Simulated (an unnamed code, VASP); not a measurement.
# Na3Ir8Cl3 (3 units of NaCl (001) on Ir(100)): VASP beside the unnamed code

Wanted: the spread between two codes on one cell, functional and k mesh. The cell is taken from a series of runs on this material, whose earlier steps may have relaxed or scaled it; both programs get it as it stands.

Program: the unnamed code. Level of theory: plane waves, with VASP 6.6.1 beside it; single point at PBE with D3(BJ). Results are calculated unless marked as measured.

**1. Starting point**

The cell holds 14 atoms: 8 Ir, 3 Na and 3 Cl. Cell: a = 3.988 Å, b = 3.988 Å, c = 31.780 Å, α = 90.0°, β = 90.0°, γ = 90.0°. Vacuum lies along c.

**2. The unnamed code: single point, PBE with D3(BJ)**

The unnamed code runs on its default PAW (the set named soft_2) files.

With cell and atoms fixed, the geometry can't cause a difference; cores, projectors, grids and the points listed under the comparison can.

The input, input.yaml:

```yaml
crystal:
  lattice:
    - [3.98808225, 0.0, 0.0]
    - [0.0, 3.98808225, 0.0]
    - [0.0, 0.0, 31.7797545145]
  atoms:
    - { symbol: Ir, position: [0.0, 0.5, 0.2847997124] }
    - { symbol: Ir, position: [0.5, 0.0, 0.2847997124] }
    - { symbol: Ir, position: [0.0, 0.0, 0.3399739238] }
    - { symbol: Ir, position: [0.5, 0.5, 0.3399650223] }
    - { symbol: Ir, position: [0.0, 0.5, 0.4008592822] }
    - { symbol: Ir, position: [0.5, 0.0, 0.4008592822] }
    - { symbol: Ir, position: [0.0, 0.0, 0.458927172] }
    - { symbol: Ir, position: [0.5, 0.5, 0.4540597124] }
    - { symbol: Na, position: [0.5, 0.5, 0.5430354532] }
    - { symbol: Na, position: [0.0, 0.0, 0.6289372979] }
    - { symbol: Na, position: [0.5, 0.5, 0.7140309311] }
    - { symbol: Cl, position: [0.0, 0.0, 0.5409880125] }
    - { symbol: Cl, position: [0.5, 0.5, 0.6286473669] }
    - { symbol: Cl, position: [0.0, 0.0, 0.7174739178] }
hamiltonian:
  xc: pbe
  pseudopotentials: { kind: paw }
  dispersion: d3bj
kpoints:
  mp_grid: { grid: [8, 8, 1] }
scf:
  occupations: { method: fermi_dirac, width: 0.1 }
  n_extra_bands: 7
efield:
  axis: 3
  dipole_correction: true
  ramp_width: 0.04
output:
  forces: true
  eigenvalues: true
```

Run with:

```sh
> dft run input.yaml --threads 4 --pin off --max-ram 9216MiB --backend cpu --events-out ev --progress --plain --runs-dir out
```

Numbers of over 12 decimals in the logs are rounded to 6 here.

The program printed:

```text
scf.n_extra_bands = 7 over 92 filled bands (N_el = 184.0): the run solves 99 bands
Engine: dft, aarch64-unknown-linux-gnu
Pseudopotentials: kind: paw
Pseudopotential: Ir, paw, valence charge 17, recommended cutoff 420 eV (normal), Ir.paw
Pseudopotential: Na, paw, valence charge 9, recommended cutoff 420 eV (normal), Na.paw
Pseudopotential: Cl, paw, valence charge 7, recommended cutoff 420 eV (normal), Cl.paw
Functional definition: PBE
  parameter kappa = 0.804
  parameter beta = 0.066725
  exchange = pbe_x(kappa = kappa, mu = beta*pi^2/3)
  correlation = pbe_c(beta = beta)
Crystal: 14 atoms, lattice volume = 505.451 Å³
Basis set: ecut = 420 eV, 9907 PW (Γ), exchange–correlation on 54×54×432 points (8 copies of the dense FFT grid, shifted against one another)
Bands: 99, of which v1, the nominal top of the filled ones, is band 92 counted from 1 (91 counted from 0)
Symmetry: 8 space group operations
Space group: P4mm (ITA 99), of the structure as read, at distance tolerance 8.0e-5 Å
k-points: 15 of 64
Non-local potential: Ir, projectors of the file, l = 0: 3, l = 1: 2, l = 2: 2, l = 3: 1
Non-local potential: Na, projectors of the file, l = 0: 3, l = 1: 2, l = 2: 1
Non-local potential: Cl, projectors of the file, l = 0: 2, l = 1: 2, l = 2: 2
PAW form: soft (Blöchl's): semilocal exchange-correlation on the pseudo side does not see the compensation charge
PAW one-centre angular grid: Ir, 590 points (default); XC on 64 Gauss nodes
PAW one-centre angular grid: Na, 110 points (default); XC on 64 Gauss nodes
PAW one-centre angular grid: Cl, 110 points (default); XC on 64 Gauss nodes
Initial density: superposition of atomic densities (neutral atoms: chi_scale 0, normalization atom), corrected by the library's trained network
Initial wavefunctions: pseudopotential atomic-orbital guess
Functional: x = pbe(κ = 0.804, μ = 0.219515), c = pbe(β = 0.066725)
SCF iter   1: F=—  HF=-103190.621252 eV  |F-HF|=—  |Δ(HF+E_count)|=         —  Δρ=8.04e-3  dr2=2.44e0  ethr=1.77e-3  p=0.115 e·Å  D=4.11e-2 V/Å  ΔV_dip=-1.31 eV  dr2_dipole=4.42e-2  V_vac-E_F(+/−)=3.71/5.02 eV  ⟨swp⟩=7.3  Hψ=6132  notcnv=0
efield: sawtooth ramp at fractional position 0.9811 (placed from the atoms, in the widest stretch of the axis that holds none; the zero of the levels goes with the place), width 0.0400; the density the first Hamiltonian is built on has a dipole p = 0.115 e·Å; the dipole correction subtracts the counter field D = 4.11e-2 V/Å, which shifts the + side's vacuum level by -1.31 eV against the − side's; the planar-averaged density in the ramp window peaks in size at 1.8e-5 e/Å³
preconditioner: auto → LDOS  [metal: Δε(μ)=0.015 eV  Ē_g=5.054 eV  σ=0.100 eV  W_gap=0.04  n_scr=110 (ndim 8)  ℏωp=16.2 eV  f_vac=0.476  D(μ)=12.11/eV (n_scr^D=72)  β→1.0]
SCF iter   2: F=—  HF=-103190.546114 eV  |F-HF|=—  |Δ(HF+E_count)|=   7.51e-2  Δρ=4.18e-3  dr2=1.80e-1  ethr=1.33e-3  p=0.294 e·Å  D=1.05e-1 V/Å  ΔV_dip=-3.35 eV  dr2_dipole=2.42e-2  V_vac-E_F(+/−)=2.14/5.49 eV  ⟨swp⟩=2.1  Hψ=2202  notcnv=0
SCF iter   3: F=—  HF=-103190.514783 eV  |F-HF|=—  |Δ(HF+E_count)|=   3.13e-2  Δρ=1.63e-3  dr2=6.64e-2  ethr=9.80e-5  p=0.173 e·Å  D=6.20e-2 V/Å  ΔV_dip=-1.97 eV  dr2_dipole=7.88e-4  V_vac-E_F(+/−)=3.46/5.43 eV  ⟨swp⟩=2.3  Hψ=2464  notcnv=0
SCF iter   4: F=—  HF=-103190.504318 eV  |F-HF|=—  |Δ(HF+E_count)|=   1.05e-2  Δρ=5.10e-4  dr2=4.01e-3  ethr=3.61e-5  p=0.224 e·Å  D=8.02e-2 V/Å  ΔV_dip=-2.55 eV  dr2_dipole=3.56e-4  V_vac-E_F(+/−)=2.95/5.50 eV  ⟨swp⟩=2.2  Hψ=2330  notcnv=0
SCF iter   5: F=—  HF=-103190.503551 eV  |F-HF|=—  |Δ(HF+E_count)|=   7.67e-4  Δρ=2.14e-4  dr2=3.70e-4  ethr=2.18e-6  p=0.211 e·Å  D=7.54e-2 V/Å  ΔV_dip=-2.40 eV  dr2_dipole=1.42e-5  V_vac-E_F(+/−)=3.12/5.52 eV  ⟨swp⟩=2.9  Hψ=2368  notcnv=0
SCF iter   6: F=—  HF=-103190.503605 eV  |F-HF|=—  |Δ(HF+E_count)|=   5.40e-5  Δρ=7.28e-5  dr2=7.74e-5  ethr=2.01e-7  p=0.212 e·Å  D=7.60e-2 V/Å  ΔV_dip=-2.42 eV  dr2_dipole=5.78e-8  V_vac-E_F(+/−)=3.11/5.53 eV  ⟨swp⟩=2.2  Hψ=2237  notcnv=0
SCF iter   7: F=—  HF=-103190.504678 eV  |F-HF|=—  |Δ(HF+E_count)|=   1.07e-3  Δρ=2.87e-5  dr2=1.01e-5  ethr=4.21e-8  p=0.212 e·Å  D=7.59e-2 V/Å  ΔV_dip=-2.41 eV  dr2_dipole=3.02e-8  V_vac-E_F(+/−)=3.13/5.54 eV  ⟨swp⟩=2.1  Hψ=2365  notcnv=0
SCF iter   8: F=—  HF=-103190.504678 eV  |F-HF|=—  |Δ(HF+E_count)|=   3.83e-7  Δρ=1.18e-5  dr2=1.50e-6  ethr=5.50e-9  p=0.212 e·Å  D=7.59e-2 V/Å  ΔV_dip=-2.41 eV  dr2_dipole=2.89e-8  V_vac-E_F(+/−)=3.13/5.54 eV  ⟨swp⟩=2.1  Hψ=2185  notcnv=0
SCF iter   9: F=—  HF=-103190.504679 eV  |F-HF|=—  |Δ(HF+E_count)|=   7.52e-7  Δρ=3.74e-6  dr2=1.30e-7  ethr=8.15e-10  p=0.212 e·Å  D=7.59e-2 V/Å  ΔV_dip=-2.41 eV  dr2_dipole=6.53e-9  V_vac-E_F(+/−)=3.13/5.54 eV  ⟨swp⟩=2.3  Hψ=2277  notcnv=0
SCF iter  10: F=-103190.504679 eV  HF=-103190.504679 eV  |F-HF|=2.26e-8  |Δ(HF+E_count)|=   2.08e-7  Δρ=1.33e-6  dr2=1.91e-8  ethr=5.43e-11  p=0.212 e·Å  D=7.59e-2 V/Å  ΔV_dip=-2.41 eV  dr2_dipole=1.63e-9  V_vac-E_F(+/−)=3.13/5.54 eV  ⟨swp⟩=5.7  Hψ=5593  notcnv=0
SCF 1 converged in 10 iterations: F = -103190.504679 eV  dr2 = 1.91e-8
  greatest PAW one-centre occupation: 1.000 electrons in one spin orbital (limit 2), on the Ir atom at site 2 (counted from 0), in its partial waves of l = 0
SCF converged after 10 iterations
Free energy (F): -103190.504679 eV
Harris-Foulkes:  -103190.504679 eV  (|F-HF|=2.26e-8)
Internal energy: -103190.095170 eV  (E = F + TS)
E sigma→0 (E₀):  -103190.299924 eV
Entropy (-TS):   -0.409509 eV (-29.251 meV/atom)
Fermi energy:    4.725608 eV
Dipole field:    D = 0.075907 V/Å  (p = 0.212030 e·Å, saw-weighted, corrected)
Work function:   Φ+ = 3.1271 eV   Φ− = 5.5394 eV
Levels:          The Fermi level and band energies are counted from a zero that moves with the ramp; work functions are not
--- Per-component energies (eV) ---
  E_band       = -4148.287569
  E_kinetic    = 5815.205021
  E_local      = -349460.795127  (includes V_loc(G=0)·N_el)
  E_nonlocal   = 1015.742959
  E_hartree    = 171662.112810
  E_xc         = -2573.516626
  E_vxc        = -2905.155294  (∫ρ·V_xc dr)
  E_paw        = -76554.855719  (= ΣΔE_a)
  E_vpaw       = -1965.583011  (= ΣTr[D̂ρ^β])
  E_aug_tail   = 0.000701  (compensation charges beyond the density's cutoff)
  E_efield     = 0.008047  (sawtooth field / dipole correction)
  E_vefield    = 28.078877  (∫n·V_field dr)
  E_ewald      = 146911.470817
  E_disp       = -5.468054  (pairwise vdW)
  E_smearing   = -0.409509  (= −TS)
  E_closure    = 0.000000  (closes the sum)
  Σ components = -103190.504679   (vs F -103190.504679, Δ=0.00e0)
--- Forces (eV/Å), atoms counted from 1 ---
  atom   1  Ir    -0.00000000     0.00000000     0.04156701
  atom   2  Ir    -0.00000000     0.00000000     0.04156701
  atom   3  Ir     0.00000000     0.00000000    -0.00075678
  atom   4  Ir    -0.00000000     0.00000000    -0.03810574
  atom   5  Ir    -0.00000000     0.00000000    -0.00157901
  atom   6  Ir    -0.00000000     0.00000000    -0.00157901
  atom   7  Ir     0.00000000     0.00000000    -0.02166207
  atom   8  Ir     0.00000000     0.00000000    -0.01966237
  atom   9  Na    -0.00000000     0.00000000    -0.03230635
  atom  10  Na     0.00000000     0.00000000     0.02801781
  atom  11  Na    -0.00000000     0.00000000     0.04076236
  atom  12  Cl     0.00000000     0.00000000    -0.03736114
  atom  13  Cl    -0.00000000     0.00000000    -0.00166546
  atom  14  Cl     0.00000000     0.00000000     0.00284312
  max |Σ_I F_I| component: 7.94e-5 eV/Å
--- Band table (eV; the first three rows and the last of 15) ---
  k-point 0: bands = [... 88 lower, 4.8897, 4.9141, 5.1595, 5.2885, 5.6152, 5.6163, 5.6280, 5.7239, ... 3 higher]
  k-point 1: bands = [... 88 lower, 4.6452, 4.7684, 5.0030, 5.0105, 5.1048, 5.3442, 5.4002, 5.5459, ... 3 higher]
  k-point 2: bands = [... 88 lower, 4.2328, 4.3559, 4.3863, 4.7166, 4.7249, 4.8033, 4.9365, 5.3274, ... 3 higher]
  k-point 14: bands = [... 88 lower, 4.4824, 4.5428, 4.5428, 4.6867, 5.5761, 5.5761, 5.5850, 5.6698, ... 3 higher]
```

Elapsed: 18 s, on 4 threads of Arm Neoverse V2, shared host; peak memory 1.5 GiB.

Reading the cycles: dr2 is the Hartree energy of the density residual (eV), the measure of convergence; HF is the Harris–Foulkes estimate of the energy, which meets the free energy F at convergence.

**3. VASP: single point, PBE with D3(BJ)**

The same cell, functional, mesh and smearing now go to VASP, with its own data sets and cutoff.

Lines of VASP's logs that name or quote its potential files are left out.

The input, INCAR:

```
SYSTEM = Na3Ir8Cl3
PREC = Accurate
ENCUT = 400
EDIFF = 1E-06
NELM = 100
ISMEAR = -1
SIGMA = 0.1
LREAL = .FALSE.
ALGO = Normal
GGA = PE
IVDW = 12
NBANDS = 71
LASPH = .TRUE.
LORBIT = 11
LWAVE = .FALSE.
LCHARG = .FALSE.
KPAR = 4
ISIF = 2
LDIPOL = .TRUE.
IDIPOL = 3
DIPOL = 0.5 0.5 0.474
LVHAR = .TRUE.
```

The input, POSCAR:

```
Na3Ir8Cl3
1.0
    3.9880822500      0.0000000000      0.0000000000
    0.0000000000      3.9880822500      0.0000000000
    0.0000000000      0.0000000000     31.7797545145
Ir Na Cl
8 3 3
Direct
    0.0000000000      0.5000000000      0.2847997124
    0.5000000000      0.0000000000      0.2847997124
    0.0000000000      0.0000000000      0.3399739238
    0.5000000000      0.5000000000      0.3399650223
    0.0000000000      0.5000000000      0.4008592822
    0.5000000000      0.0000000000      0.4008592822
    0.0000000000      0.0000000000      0.4589271720
    0.5000000000      0.5000000000      0.4540597124
    0.5000000000      0.5000000000      0.5430354532
    0.0000000000      0.0000000000      0.6289372979
    0.5000000000      0.5000000000      0.7140309311
    0.0000000000      0.0000000000      0.5409880125
    0.5000000000      0.5000000000      0.6286473669
    0.0000000000      0.0000000000      0.7174739178
```

The input, KPOINTS:

```
Automatic mesh
0
Gamma
8 8 1
0 0 0
```

The projector-augmented-wave data sets are Ir, Na_pv and Cl (PBE family, release 64).

Run with:

```sh
> mpirun -np 4 vasp_std
```

The program printed:

```text
[banner, memory and clock lines left out]
running    4 mpi-ranks, on    1 nodes
 distrk:  each k-point on    1 cores,    4 groups
 distr:  one band on    1 cores,    1 groups

 POSCAR found type information on POSCAR IrNaCl
 POSCAR found :  3 types and      14 ions
 LDA part: xc-table for (Slater+PW92), standard interpolation
 POSCAR, INCAR and KPOINTS ok, starting setup
 FFT: planning ... GRIDC
 FFT: planning ... GRID_SOFT
 FFT: planning ... GRID
 WAVECAR not read
 entering main loop
       N       E                     dE             d eps       ncg     rms          rms(c)
DAV:   1     0.102663405471E+04    0.10266E+04   -0.43029E+04  2362   0.119E+03
DAV:   2     0.345903395714E+02   -0.99204E+03   -0.94106E+03  2229   0.399E+02
DAV:   3    -0.857140902844E+02   -0.12030E+03   -0.11529E+03  2989   0.131E+02
DAV:   4    -0.903130134606E+02   -0.45989E+01   -0.45250E+01  2661   0.264E+01
DAV:   5    -0.904381618004E+02   -0.12515E+00   -0.12499E+00  2948   0.440E+00    0.345E+01
DAV:   6    -0.886851768914E+02    0.17530E+01   -0.17281E+01  2932   0.290E+01    0.259E+01
DAV:   7    -0.164712913743E+03   -0.76028E+02   -0.19193E+02  3663   0.929E+01    0.811E+01
DAV:   8    -0.107492060075E+03    0.57221E+02   -0.20272E+02  3210   0.428E+01    0.482E+01
DAV:   9    -0.126949010455E+03   -0.19457E+02   -0.36514E+01  3340   0.358E+01    0.592E+01
DAV:  10    -0.963474632199E+02    0.30602E+02   -0.66955E+01  3389   0.401E+01    0.290E+01
DAV:  11    -0.858548960429E+02    0.10493E+02   -0.19945E+02  3381   0.293E+01    0.116E+01
DAV:  12    -0.860532472308E+02   -0.19835E+00   -0.13999E+01  2917   0.157E+01    0.112E+01
DAV:  13    -0.853572724469E+02    0.69597E+00   -0.22177E+00  2730   0.902E+00    0.697E+00
DAV:  14    -0.854219676032E+02   -0.64695E-01   -0.45486E-01  3084   0.492E+00    0.646E+00
[...]
DAV:  54    -0.850777346539E+02    0.63590E-04   -0.96106E-05  2456   0.228E-02    0.197E-01
DAV:  55    -0.850777077034E+02    0.26950E-04   -0.13938E-05  2563   0.180E-02    0.181E-01
DAV:  56    -0.850776710932E+02    0.36610E-04   -0.16666E-05  3180   0.341E-02    0.169E-01
DAV:  57    -0.850776409663E+02    0.30127E-04   -0.34906E-05  2615   0.215E-02    0.142E-01
DAV:  58    -0.850776185765E+02    0.22390E-04   -0.35972E-05  2053   0.151E-02    0.109E-01
DAV:  59    -0.850776090550E+02    0.95215E-05   -0.63103E-06  2040   0.832E-03    0.951E-02
DAV:  60    -0.850776046297E+02    0.44253E-05   -0.23412E-06  1753   0.591E-03    0.856E-02
DAV:  61    -0.850776040621E+02    0.56763E-06   -0.82136E-07  1432   0.322E-03
   1 F= -.90544897E+02 E0= -.90338618E+02  d E =-.412559E+00
```

(Continued in part 2 of 2.)

[Lines on the potential files, build, host, timing and source positions are cut from VASP's logs without a mark.]

[Logs are printed without paths, hosts, clocks, repeated set-up lines and the standing remarks that a program may print on its own settings, such as how far it seeks lower states.]

[Hosts, paths, dates, database ids (printed as entryN), source tags and the programs' standing remarks are cut or masked in the printed files.]
